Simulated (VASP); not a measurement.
Output of a VASP run:

### OSZICAR
```
...
DAV:  12    -0.422497969808E+02   -0.10294E-04   -0.88680E-05  4170   0.126E-01    0.322E-02
DAV:  13    -0.422497976784E+02   -0.69762E-06   -0.18429E-05  3627   0.323E-02    0.587E-03
DAV:  14    -0.422497977907E+02   -0.11224E-06   -0.76714E-07  3882   0.671E-03    0.282E-03
DAV:  15    -0.422497976443E+02    0.14634E-06   -0.21231E-07  2299   0.512E-03    0.675E-04
DAV:  16    -0.422497976342E+02    0.10081E-07   -0.56420E-08  1994   0.254E-03
   1 F= -.43673873E+02 E0= -.43673992E+02  d E =-.436739E+02
       N       E                     dE             d eps       ncg     rms          rms(c)
DAV:   1    -0.422584038124E+02   -0.86062E-02   -0.11603E+00  3002   0.839E+00    0.866E-01
DAV:   2    -0.422542054584E+02    0.41984E-02   -0.36879E-02  4041   0.177E+00    0.516E-01
DAV:   3    -0.422511601911E+02    0.30453E-02   -0.45606E-03  3950   0.562E-01    0.155E-01
DAV:   4    -0.422510615839E+02    0.98607E-04   -0.10406E-03  4023   0.259E-01    0.482E-02
DAV:   5    -0.422510563452E+02    0.52387E-05   -0.76059E-05  3724   0.898E-02    0.188E-02
DAV:   6    -0.422510557313E+02    0.61385E-06   -0.74099E-06  4159   0.211E-02    0.619E-03
DAV:   7    -0.422510560623E+02   -0.33093E-06   -0.96750E-07  3446   0.863E-03    0.270E-03
DAV:   8    -0.422510561319E+02   -0.69647E-07   -0.91090E-08  1918   0.296E-03
   2 F= -.43674884E+02 E0= -.43675220E+02  d E =-.101137E-02
       N       E                     dE             d eps       ncg     rms          rms(c)
DAV:   1    -0.422535584351E+02   -0.25024E-02   -0.21087E-01  3002   0.357E+00    0.370E-01
DAV:   2    -0.422527802403E+02    0.77819E-03   -0.67159E-03  4031   0.750E-01    0.221E-01
DAV:   3    -0.422522219787E+02    0.55826E-03   -0.83912E-04  3952   0.242E-01    0.654E-02
DAV:   4    -0.422522063646E+02    0.15614E-04   -0.18933E-04  3981   0.108E-01    0.193E-02
DAV:   5    -0.422522057565E+02    0.60804E-06   -0.13089E-05  3669   0.361E-02    0.762E-03
DAV:   6    -0.422522056908E+02    0.65739E-07   -0.12939E-06  4032   0.897E-03    0.246E-03
DAV:   7    -0.422522057408E+02   -0.50008E-07   -0.11685E-07  1758   0.314E-03
   3 F= -.43676140E+02 E0= -.43676382E+02  d E =-.226651E-02
       N       E                     dE             d eps       ncg     rms          rms(c)
DAV:   1    -0.422525409791E+02   -0.33529E-03   -0.10060E-01  3002   0.247E+00    0.127E-01
DAV:   2    -0.422525624763E+02   -0.21497E-04   -0.20201E-03  4023   0.404E-01    0.721E-02
DAV:   3    -0.422525187413E+02    0.43735E-04   -0.60676E-05  3954   0.590E-02    0.351E-02
DAV:   4    -0.422525106389E+02    0.81024E-05   -0.15169E-05  4236   0.316E-02    0.103E-02
DAV:   5    -0.422525105294E+02    0.10951E-06   -0.13662E-06  4147   0.126E-02    0.405E-03
DAV:   6    -0.422525105423E+02   -0.12991E-07   -0.79178E-08  1755   0.285E-03
   4 F= -.43676462E+02 E0= -.43676703E+02  d E =-.322496E-03
       N       E                     dE             d eps       ncg     rms          rms(c)
DAV:   1    -0.422525249872E+02   -0.14458E-04   -0.82081E-03  3006   0.706E-01    0.362E-02
DAV:   2    -0.422525269084E+02   -0.19212E-05   -0.16535E-04  4024   0.115E-01    0.204E-02
DAV:   3    -0.422525233814E+02    0.35270E-05   -0.49782E-06  3974   0.168E-02    0.998E-03
DAV:   4    -0.422525227531E+02    0.62834E-06   -0.12062E-06  3918   0.874E-03    0.279E-03
DAV:   5    -0.422525227315E+02    0.21569E-07   -0.87195E-08  1591   0.349E-03
   5 F= -.43676479E+02 E0= -.43676720E+02  d E =-.339661E-03
```

OUTCAR:
```
------------------------ aborting loop because EDIFF is reached ----------------------------------------
 Edisp (eV)   -1.42396
  FORCE on cell =-STRESS in cart. coord.  units (eV):
  Direction    XX          YY          ZZ          XY          YZ          ZX
  --------------------------------------------------------------------------------------
  Total      -3.12115    -3.12115    -3.12146    -0.00000     0.00000     0.00000
  in kB     -74.87611   -74.87611   -74.88333    -0.00000     0.00000     0.00000
  external pressure =      -74.88 kB  Pullay stress =        0.00 kB
  volume of cell :       66.79
      direct lattice vectors                 reciprocal lattice vectors
     4.570488180  0.000000000  0.000000000     0.218795008  0.000000000  0.000000000
    -0.000000000  4.570488180  0.000000000    -0.000000000  0.218795008  0.000000000
     0.000000000  0.000000000  3.197108410     0.000000000  0.000000000  0.312782637
  FREE ENERGIE OF THE ION-ELECTRON SYSTEM (eV)
  ---------------------------------------------------
  free  energy   TOTEN  =       -43.6764792831 eV

  energy  without entropy=      -43.6772000124  energy(sigma->0) =      -43.67671953

 reached required accuracy - stopping structural energy minimisation
```
(Selected blocks of OUTCAR.)

### POSCAR
```
IrO2
1
    4.5596902808     0.0000000000     0.0000000000
    0.0000000000     4.5596902808     0.0000000000
    0.0000000000     0.0000000000     3.2122686196
Ir O
2 4
Direct
  1.0000000000   1.0000000000   1.0000000000
  0.5000000000   0.5000000000   0.5000000000
  0.3084511775   0.3084511775   1.0000000000
  0.8084511775   0.1915488225   0.5000000000
  0.1915488225   0.8084511775   0.5000000000
  0.6915488225   0.6915488225   0.0000000000
```

### Question
Write an INCAR and KPOINTS that could have produced this output.

### Answer
One answer among several that fit: the input of the run itself, PBE GGA with D3 dispersion (Becke-Johnson damping), plane waves, VASP's PBE PAW potentials (set 64).

INCAR:
```
SYSTEM = IrO2
PREC = Accurate
ENCUT = 520
EDIFF = 1E-7
NELM = 100
ALGO = Normal
LREAL = .FALSE.
LASPH = .TRUE.
ISMEAR = 1
SIGMA = 0.1
GGA = PE
IVDW = 12
LMAXMIX = 6
LWAVE = .FALSE.
LCHARG = .FALSE.
ISIF = 4
IBRION = 2
NSW = 30
EDIFFG = -0.01
```

**KPOINTS**
```
Automatic mesh
0
Gamma
7 7 10
0 0 0
```

POTCAR, in this order: Ir O (PBE.64 set). Program: vasp_std.

The compound is IrO2 in the rutile structure. This cell is one point of a volume scan, at 1.03 of the reference volume. Symmetry was kept, so distortions that lower it aren't found.
